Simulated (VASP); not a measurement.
These are PBEsol GGA with spin-orbit coupling, VASP's PBE PAW potentials (set 64) (plane waves; VASP) values and carry that method's errors.

VASP input:

### KPOINTS
```
Automatic mesh
0
Gamma
4 3 4
0 0 0
```

File POSCAR:
```
Cu3Sn
1
    4.3236900000     0.0000000000     0.0000000000
    0.0000000000     5.4325200000     0.0000000000
    0.0000000000     0.0000000000     4.7645700000
Cu Sn
6 2
Direct
  0.5000000000   0.0000000000   0.3010000000
  0.0000000000   0.5000000000   0.6990000000
  0.0000000000   0.7505200000   0.1558100000
  0.0000000000   0.2494800000   0.1558100000
  0.5000000000   0.7494800000   0.8441900000
  0.5000000000   0.2505200000   0.8441900000
  0.5000000000   0.5000000000   0.3411800000
  0.0000000000   0.0000000000   0.6588200000
```

**INCAR**
```
# general
SYSTEM         =  Cu3Sn
PREC           =  Accurate
ENCUT          =  300   # plane-wave cut-off (eV)
LREAL          =  F
LASPH          =  T   # aspherical one-centre terms

# electronic loop
EDIFF          =  1E-6   # SCF stop (eV)
NELM           =  100
ALGO           =  Normal   # blocked Davidson
LMAXMIX        =  4   # l cut-off of mixed one-centre charges

# smearing
ISMEAR         =  -1
SIGMA          =  0.1

# functional
GGA            =  PS   # PBEsol
GGA_COMPAT     =  F

# spin
MAGMOM         =  24*0.0
LSORBIT        =  T
LNONCOLLINEAR  =  T

# ions
ISIF           =  2

# output
LWAVE          =  F
LCHARG         =  F
LORBIT         =  11
```

POTCAR, in this order: Cu Sn_d (PBE.64 set). Program: vasp_ncl.

### Question
What will the output report for the number of irreducible k-points (NKPTS), largest plane-wave count, number of space-group operations, FFT grid (NGX, NGY, NGZ)?

### Answer

* **number of irreducible k-points (NKPTS)**: 18
* **largest plane-wave count**: 2700
* **number of space-group operations**: 8
* **FFT grid (NGX, NGY, NGZ)**: 24 × 32 × 28

The structure comes from a computed database's Cu3Sn entry (Pmmn); how it stands against other phases isn't given here. The cell was not relaxed at this level. The k-mesh is coarse (spacing up to 0.39 per Å, 2π included), so the numbers may not be converged in it. The run is one of a series of settings (GGA_COMPAT = .FALSE., LNONCOLLINEAR = .TRUE., LSORBIT = .TRUE., MAGMOM = 0.0 0.0 0.0 0.0 0.0 0.0 0.0 0.0 0.0 0.0 0.0 0.0 0.0 0.0 0.0 0.0 0.0 0.0 0.0 0.0 0.0 0.0 0.0 0.0, program vasp_ncl against the base run), some of them coarse on purpose.
